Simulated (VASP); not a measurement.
These are optB86b-vdW, VASP's PBE PAW potentials (set 64) (plane waves; VASP 6.6.1) values and carry that method's errors.

Input for VASP

KPOINTS:
```
k-points along high-symmetry lines
10
Line-mode
Reciprocal
  0.000000   0.000000   0.000000 ! GAMMA
  0.500000  -0.000000   0.000000 ! M

  0.500000  -0.000000   0.000000 ! M
  0.333333   0.333333   0.000000 ! K

  0.333333   0.333333   0.000000 ! K
  0.000000   0.000000   0.000000 ! GAMMA

  0.000000   0.000000   0.000000 ! GAMMA
  0.000000   0.000000   0.500000 ! A

  0.000000   0.000000   0.500000 ! A
  0.500000  -0.000000   0.500000 ! L

  0.500000  -0.000000   0.500000 ! L
  0.333333   0.333333   0.500000 ! H

  0.333333   0.333333   0.500000 ! H
  0.000000   0.000000   0.500000 ! A

  0.500000  -0.000000   0.500000 ! L
  0.500000  -0.000000   0.000000 ! M

  0.333333   0.333333   0.500000 ! H
  0.333333   0.333333   0.000000 ! K
```

**POSCAR**
```
ZrSe2
1
    1.8872456534    -3.2688055865    -0.0000000000
    1.8872456534     3.2688055865     0.0000000000
   -0.0000000000    -0.0000000000     6.1435234447
Zr Se
1 2
Direct
  1.0000000000   1.0000000000   0.0000000000
  0.3333330000   0.6666670000   0.2586710705
  0.6666670000   0.3333330000   0.7413289295
```

INCAR:
```
# general
SYSTEM   = ZrSe2
PREC     = Accurate
ENCUT    = 520
LREAL    = F
LASPH    = T
ICHARG   = 11

# electronic loop
EDIFF    = 1E-7
NELM     = 100
ALGO     = Normal
LMAXMIX  = 4

# smearing
ISMEAR   = 0
SIGMA    = 0.05

# functional
GGA      = MK
LUSE_VDW = T
AGGAC    = 0.0
PARAM1   = 0.1234
PARAM2   = 1.0

# output
LWAVE    = F
LCHARG   = F
LORBIT   = 11
```

POTCAR, in this order: Zr_sv Se (PBE.64 set). Program: vasp_std. Read from the step before: CHGCAR.

Output of the run:

### OSZICAR
```
       N       E                     dE             d eps       ncg     rms          rms(c)
DAV:   1     0.178888881464E+03    0.17889E+03   -0.11970E+04  2880   0.136E+03
DAV:   2    -0.349309786455E+01   -0.18238E+03   -0.18063E+03  3880   0.308E+02
DAV:   3    -0.131124264536E+02   -0.96193E+01   -0.95263E+01  5080   0.634E+01
DAV:   4    -0.133151068409E+02   -0.20268E+00   -0.19806E+00  3704   0.830E+00
DAV:   5    -0.133201175827E+02   -0.50107E-02   -0.50106E-02  4456   0.971E-01
DAV:   6    -0.133201735377E+02   -0.55955E-04   -0.55955E-04  3728   0.117E-01
DAV:   7    -0.133201748770E+02   -0.13393E-05   -0.13395E-05  4528   0.134E-02
DAV:   8    -0.133201748974E+02   -0.20455E-07   -0.20599E-07  3488   0.181E-03
   1 F= -.13320175E+02 E0= -.13320143E+02  d E =-.635501E-04
```

### OUTCAR
```
 val. band max:        4.4544375722   @ k =   0.0000   0.0000   0.0000

 cond. band min:       4.6436211145   @ k =   0.5000   0.0000   0.5000



 k-point     1 :       0.0000    0.0000    0.0000
  band No.  band energies     occupation
      1     -45.0834      2.00000
      2     -23.1423      2.00000
      3     -23.0357      2.00000
      4     -23.0356      2.00000
      5      -8.8583      2.00000
      6      -7.5833      2.00000
      7      -0.3949      2.00000
      8       1.7946      2.00000
      9       1.7946      2.00000
     10       4.3976      1.99998
     11       4.3976      1.99998
     12       4.4544      1.99313
     13       5.4525      0.00000
     14       5.4525      0.00000
     15       5.8210      0.00000
     16       8.5296      0.00000

 k-point     2 :       0.0556    0.0000    0.0000
  band No.  band energies     occupation
      1     -45.0830      2.00000
      2     -23.1410      2.00000
      3     -23.0415      2.00000
      4     -23.0369      2.00000
      5      -8.8299      2.00000
      6      -7.5855      2.00000
      7      -0.3510      2.00000
      8       1.7452      2.00000
      9       1.8107      2.00000
     10       4.0878      2.00000
     11       4.2579      2.00000
     12       4.4467      1.99653
     13       5.5111      0.00000
     14       5.5936      0.00000
     15       5.8767      0.00000
     16       8.3859      0.00000

 k-point     3 :       0.1111    0.0000    0.0000
  band No.  band energies     occupation
      1     -45.0819      2.00000
      2     -23.1371      2.00000
      3     -23.0582      2.00000
      4     -23.0405      2.00000
      5      -8.7470      2.00000
      6      -7.5918      2.00000
      7      -0.2220      2.00000
      8       1.6200      2.00000
      9       1.8553      2.00000
     10       3.4374      2.00000
     11       3.9733      2.00000
     12       4.3834      2.00000
     13       5.4925      0.00000
     14       5.8771      0.00000
...
```

The density is held fixed in this step, so its total energy and stress have no physical meaning.

The compound is ZrSe2 in the 1T layered structure. It was relaxed first.
